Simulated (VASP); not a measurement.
# Ba3In2Cl2O5 in VASP: further runs

Runs on Ba3In2Cl2O5. Level: PBE. Tasks: single point.

Everything below comes from runs of VASP 6.6.1. Logs are shortened: lines on timing, memory, paths and dates and some standing lists are left out, and cuts for length are marked.

### 1 The structure

The cell holds a slab with vacuum, 12 atoms: a = 4.197 Å, b = 4.136 Å, c = 20.951 Å, α = 90.00°, β = 90.00°, γ = 90.63°.

The cell was built by a generator and needn't be a form met in nature.

### 2 Single point, PBE

The input, INCAR:

```
SYSTEM = Ba3In2Cl2O5
  ALGO = Fast
  EDIFF = 1E-6
  ENCUT = 520
  GGA = PE
  ISIF = 2
  ISMEAR = 0
  LASPH = .True.
  LCHARG = .False.
  LREAL = .False.
  LWAVE = .False.
  NBANDS = 62
  NELM = 100
  PREC = Accurate
  SIGMA = 0.1
```

The input, KPOINTS:

```
k-points
0
Gamma
  4 4 1
  0 0 0
```

The input, POSCAR:

```
Ba3In2Cl2O5
1.0
    4.1968300000      0.0000000000      0.0000000000
   -0.0455940000      4.1356290000      0.0000000000
    0.0000000000      0.0000000000     20.9510730000
Ba In Cl O
3 2 2 5
Direct
    1.0016238420      0.0268892592      0.5308182068
    0.4554054904      0.4515160814      0.1335398430
    0.9546757014     -0.0082110847      0.3498345407
    0.4456381450      0.5240061427      0.4363936873
    0.9511315572      0.9317114761      0.0464877384
    0.4023577794      0.4925253208      0.2929483850
    0.9582016688      0.9711257949      0.2000874609
    0.9474096884      0.4174760357      0.4301257983
    0.4709698767      1.0026211249      0.4259702116
    0.4635563095      0.9475156016      0.0637288601
    0.9546952344      0.4238847343      0.0617441407
    0.4934292827      0.5230033932      0.5356030691
```

Potentials or basis: VASP PAW PBE potentials, release 64 (Ba_sv, In_d, Cl, O).

Command:

```
cat potpaw_PBE.64/Ba_sv/POTCAR potpaw_PBE.64/In_d/POTCAR potpaw_PBE.64/Cl/POTCAR potpaw_PBE.64/O/POTCAR > POTCAR
mpirun -np 1 vasp_std > vasp.out
```

OUTCAR:

```text
SYSTEM = Ba3In2Cl2O5
   EDIFF = 1E-6
   ENCUT = 520
   GGA = PE
   ISIF = 2
   ISMEAR = 0
   LASPH = .True.
   LREAL = .False.
   NELM = 100
   PREC = Accurate

 ion  position               nearest neighbor table
   1  0.002  0.027  0.531-   8 2.67  12 2.90  12 2.95   9 2.95  12 2.97  12 2.98   9 3.13   8 3.29
                             4 3.40   4 3.43   4 3.68   4 3.70   3 3.80
   2  0.455  0.452  0.134-  10 2.52  10 2.55  11 2.58  11 2.59   7 3.19   7 3.23   7 3.30   7 3.32
                             6 3.35   5 3.39   5 3.44   5 3.51   5 3.52
   3  0.955  0.992  0.350-   8 2.44   9 2.58   9 2.69   8 2.91   6 3.03   6 3.05   7 3.14   6 3.31
                             6 3.34   4 3.37   4 3.39   4 3.50   4 3.58   1 3.80
   4  0.446  0.524  0.436-   9 1.99  12 2.09   8 2.14   8 2.16   9 2.17   6 3.01   3 3.37   3 3.39
                             1 3.40   1 3.43   3 3.50   3 3.58   1 3.68   1 3.70
   5  0.951  0.932  0.046-  11 2.06  10 2.08  11 2.12  10 2.18   7 3.22   2 3.39   2 3.44   2 3.51
                             2 3.52
   6  0.402  0.493  0.293-   4 3.01   3 3.03   3 3.05   3 3.31   3 3.34   2 3.35
   7  0.958  0.971  0.200-   3 3.14   2 3.19   5 3.22   2 3.23   2 3.30   2 3.32
   8  0.947  0.417  0.430-   4 2.14   4 2.16   3 2.44   1 2.67   3 2.91   1 3.29
   9  0.471  0.003  0.426-   4 1.99   4 2.17   3 2.58   3 2.69   1 2.95   1 3.13
  10  0.464  0.948  0.064-   5 2.08   5 2.18   2 2.52   2 2.55
  11  0.955  0.424  0.062-   5 2.06   5 2.12   2 2.58   2 2.59
  12  0.493  0.523  0.536-   4 2.09   1 2.90   1 2.95   1 2.97   1 2.98

  Warning from LATTYP: Monoclinic adjustment (A1->A3, A2->A1, A3->A2)!
  LATTYP: Found a simple monoclinic cell.
 ALAT       =     4.1358803221
 B/A-ratio  =     5.0656864726
 C/A-ratio  =     1.0147368089
 COS(beta)  =    -0.0110240134

  Lattice vectors:

 A1 = (  -0.0455940000,   4.1356290000,   0.0000000000)
 A2 = (   0.0000000000,   0.0000000000,  20.9510730000)
 A3 = (   4.1968300000,   0.0000000000,   0.0000000000)

Analysis of symmetry for initial positions (statically):
=====================================================================
 Subroutine PRICEL returns:
 Original cell was already a primitive cell.

 Routine SETGRP: Setting up the symmetry group for a
 simple monoclinic supercell.

 Subroutine GETGRP returns: Found  1 space group operations
 (whereof  1 operations were pure point group operations)
 out of a pool of  4 trial point group operations.

The static configuration has the point symmetry C_1 .

Analysis of symmetry for dynamics (positions and initial velocities):
=====================================================================
[... 131 lines left out ...]
   EFERMI_NEDOS =   21; number of points for ismear=-14 and -15
   IALGO  =     68    algorithm
   IMIX   =      4    mixing-type and parameters
     AMIX     =   0.40;   BMIX     =  1.00
     AMIX_MAG =   1.60;   BMIX_MAG =  1.00
  volume/ion in A,a.u.               =      30.30       204.50
  Fermi-wavevector in a.u.,A,eV,Ry     =   1.064597  2.011796 15.420381  1.133366
  Thomas-Fermi vector in A             =   2.200120
   LORBIT       =      0    0 simple, 1 ext, 2 COOP (PROOUT), +10 PAW based schemes
   GGA     = PE    functional components
   LHFCALC =     F    Hartree Fock is set to
   AEXX    =    0.0000 exact exchange contribution
   IVDW    =     0    specifies the selected vdW correction
   LEPSILON=     F    determine dielectric tensor
   LRPA    =     F    only Hartree local field effects (RPA)
 non-spin polarized calculation
 RMM-DIIS sequential band-by-band and
 Gauss-broadening in eV      SIGMA  =   0.10
  energy-cutoff  :      520.00
  volume of cell :      363.64
 maximum number of plane-waves:      9836
   NGX = 15   NGY = 15   NGZ = 77

 number of electron     100.0000004 magnetization

 Free energy of the ion-electron system (eV)
  ---------------------------------------------------
  ext. energy  EPLUGINS =         0.00000000
  ---------------------------------------------------
  free energy    TOTEN  =       -62.29461081 eV

  energy without entropy =      -62.28610409  energy(sigma->0) =      -62.29035745

 E-fermi :   0.8188     XC(G=0):  -6.6702

 val. band max:        0.7099666281   @ k =   0.0000   0.0000   0.0000
 cond. band min:       0.8585487284   @ k =   0.0000   0.0000   0.0000
 fundamental gap:      0.1485821003
 Fermi energy:         0.8187957643

 k-point     1 :       0.0000    0.0000    0.0000
  band No.  band energies     occupation
      1     -25.4441      2.00000
      2     -24.9110      2.00000
      3     -24.7941      2.00000
      4     -17.3922      2.00000
      5     -17.0359      2.00000
      6     -16.8843      2.00000
[... 639 lines left out ...]
     61       7.5916      0.00000
     62       8.5729      0.00000

------------------------ aborting loop because EDIFF is reached ----------------------------------------

  FORCE on cell =-STRESS in cart. coord.  units (eV):
  Direction    XX          YY          ZZ          XY          YZ          ZX
  --------------------------------------------------------------------------------------
  -------------------------------------------------------------------------------------
  Total        9.4237071     14.3481895     10.1276125      1.0418809     -0.6149108     -2.3133490
  in kB       41.5205541     63.2176674     44.6219389      4.5904940     -2.7092775    -10.1925424
  external PRESSURE =      49.7867201 kB  Pullay stress =       0.0000000 kB

 VOLUME and BASIS-vectors are now :
 -----------------------------------------------------------------------------
  energy-cutoff  :      520.00
  volume of cell :      363.64
      direct lattice vectors                 reciprocal lattice vectors
     4.196830000  0.000000000  0.000000000     0.238275079  0.002626907  0.000000000
    -0.045594000  4.135629000  0.000000000     0.000000000  0.241801187  0.000000000
     0.000000000  0.000000000 20.951073000     0.000000000  0.000000000  0.047730252

 POSITION                                       TOTAL-FORCE (eV/Angst)
 -----------------------------------------------------------------------------------
      0.00559      0.11120     11.12121        -0.362777     -0.015043      0.180742
      1.89067      1.86730      2.79780        -0.014226     -0.183819      2.124732
      3.96139      4.10167      7.32941        -0.412935     -0.492495     -1.443358
      1.84638      2.16709      9.14292         0.549612     -1.823266      0.990047
      3.94926      3.85321      0.97397         0.619741     -0.298798     -0.221462
      1.66617      2.03690      6.13758         0.729878     -0.033866      0.121642
      3.97713      4.01622      4.19205        -0.164597     -0.137548     -0.896872
      3.95708      1.72653      9.01160         0.481789      1.628901      0.075022
      1.97646      0.01084      8.92453        -0.528548      0.703182     -0.203180
      1.90227      3.91857      1.33519        -0.699586     -0.135396     -0.935338
      3.98737      1.75303      1.29361         0.110510      0.825265     -0.719842
      2.04699      2.16295     11.22146        -0.308862     -0.037118      0.927866
 -----------------------------------------------------------------------------------
    total drift:                                0.000800      0.000460     -0.001121

  FREE ENERGIE OF THE ION-ELECTRON SYSTEM (eV)
  ---------------------------------------------------
  free  energy   TOTEN  =       -62.2946108071 eV

  energy  without entropy=      -62.2861040874  energy(sigma->0) =      -62.29035745
```

OSZICAR:

```text
N       E                     dE             d eps       ncg     rms          rms(c)
DAV:   1     0.115558395389E+04    0.11556E+04   -0.45147E+04  1240   0.155E+03
DAV:   2     0.116499590250E+03   -0.10391E+04   -0.98894E+03  1462   0.397E+02
DAV:   3    -0.617148092591E+02   -0.17821E+03   -0.17563E+03  1430   0.191E+02
[... 19 lines left out ...]
RMM:  23    -0.622946003321E+02   -0.39802E-05   -0.56444E-05  1582   0.146E-02    0.666E-03
RMM:  24    -0.622946060767E+02   -0.57446E-05   -0.32413E-05  1592   0.126E-02    0.269E-03
RMM:  25    -0.622946086257E+02   -0.25490E-05   -0.22209E-05  1468   0.996E-03    0.157E-03
RMM:  26    -0.622946098819E+02   -0.12562E-05   -0.12665E-05  1334   0.770E-03    0.145E-03
RMM:  27    -0.622946108071E+02   -0.92512E-06   -0.83094E-06  1268   0.661E-03
   1 F= -.62294611E+02 E0= -.62290357E+02  d E =-.850672E-02
```

stdout:

```text
POSCAR found type information on POSCAR BaInClO
 POSCAR found :  4 types and      12 ions
 scaLAPACK will be used
 LDA part: xc-table for (Slater+PW92), standard interpolation
 POSCAR, INCAR and KPOINTS ok, starting setup
 FFT: planning ... GRIDC
 FFT: planning ... GRID_SOFT
 FFT: planning ... GRID
 WAVECAR not read
 entering main loop
WARNING in EDDRMM: call to ZHEGV failed, returncode =   6  3     46
WARNING in EDDRMM: call to ZHEGV failed, returncode =   6  3     42
```

It took 8.7 min on 1 thread of Intel Xeon Platinum 8488C (Sapphire Rapids), shared host; peak memory 0.54 GiB.

What came out:

```yaml
Free_energy: -62.2946 eV
Largest_force: 2.146 eV/Å
Band_gap_on_the_k_mesh: 0.15 eV, direct
```

Forces on the atoms (eV/Å):
```
Ba  -0.363 -0.015  0.181
Ba  -0.014 -0.184  2.125
Ba  -0.413 -0.492 -1.443
In   0.550 -1.823  0.990
In   0.620 -0.299 -0.221
Cl   0.730 -0.034  0.122
Cl  -0.165 -0.138 -0.897
O    0.482  1.629  0.075
O   -0.529  0.703 -0.203
O   -0.700 -0.135 -0.935
O    0.111  0.825 -0.720
O   -0.309 -0.037  0.928
```

Caveat: spin-orbit coupling is left out, which moves the levels of the heavy elements. A hybrid or GW would open this gap; PBE tends to underestimate it.

### 3 Single point, PBE

The input, INCAR:

```
SYSTEM = Ba3In2Cl2O5
ALGO = Fast ; EDIFF = 1E-7
ENCUT = 520 ; GGA = PE
ISIF = 2 ; ISMEAR = 0
LASPH = .True. ; LCHARG = .False.
LREAL = .False. ; LWAVE = .False.
NBANDS = 62 ; NELM = 100
PREC = Accurate ; SIGMA = 0.1
```

KPOINTS is that of step 2.

The input, POSCAR:

```
Ba3In2Cl2O5
1.0
    4.1968300000      0.0000000000      0.0000000000
   -0.0455940000      4.1356290000      0.0000000000
    0.0000000000      0.0000000000     20.9510730000
Ba In Cl O
3 2 2 5
Direct
    1.0107072483      0.0366166791      0.5345875125
    0.4531188870      0.4449475521      0.1353827081
    0.9645614657     -0.0233035894      0.3487439999
    0.4419685856      0.5307062118      0.4341665460
    0.9439322140      0.9437652652      0.0483073110
    0.4363939637      0.4965626752      0.2942778157
    0.9268435058      0.9771599435      0.1952560139
    0.9399063891      0.4643666054      0.4322047372
    0.4431342077      1.0218435938      0.4238447358
    0.4394770054      0.9484204217      0.0625903981
    0.9841764290      0.4148827180      0.0617513957
    0.4754121546      0.5358159545      0.5497757084
```

Potentials or basis: VASP PAW PBE potentials, release 64 (Ba_sv, In_d, Cl, O).

Command:

```
cat potpaw_PBE.64/Ba_sv/POTCAR potpaw_PBE.64/In_d/POTCAR potpaw_PBE.64/Cl/POTCAR potpaw_PBE.64/O/POTCAR > POTCAR
mpirun -np 1 vasp_std > vasp.out
```

Run time: 11 min. Hardware: 1 thread of Intel Xeon Platinum 8488C (Sapphire Rapids), shared host; peak memory 0.53 GiB.

It converged, with:

- Free energy: -62.2681 eV
- Largest force: 3.089 eV/Å
- Band gap on the k mesh: 0.11 eV, direct

Forces in eV/Å, atoms in the order of the input:
```
Ba  -0.286 -0.025  0.621
Ba   0.079  0.261  1.234
Ba  -0.810  0.639 -0.890
In   0.644 -0.966  2.862
In  -0.267 -1.885 -0.645
Cl   0.268 -0.194 -0.004
Cl   0.297 -0.326 -0.184
O    0.408  0.607 -0.497
O    0.092 -0.090 -0.167
O    0.727 -0.385 -0.486
O   -0.810  2.392 -0.386
O   -0.342 -0.028 -1.458
```

Levels at points of the mesh, in eV from the valence-band top:
| k point | band 48 | band 49 | band 50 | band 51 | band 52 | band 53 |
| --- | --- | --- | --- | --- | --- | --- |
| (0.00, 0.00, 0.00) | -0.89 | -0.02 | 0.00 | 0.11 | 1.52 | 3.07 |
| (0.50, 0.00, 0.00) | -0.80 | -0.64 | -0.47 | 2.20 | 3.76 | 4.12 |
| (0.00, 0.50, 0.00) | -0.87 | -0.70 | -0.44 | 2.23 | 4.17 | 4.22 |
| (0.50, 0.50, 0.00) | -0.59 | -0.07 | -0.04 | 2.15 | 3.90 | 4.41 |

Caveat: spin-orbit coupling is left out, which moves the levels of the heavy elements. PBE gaps usually lie below the measured ones, often by a third to a half.

(Continued in part 2 of 2.)
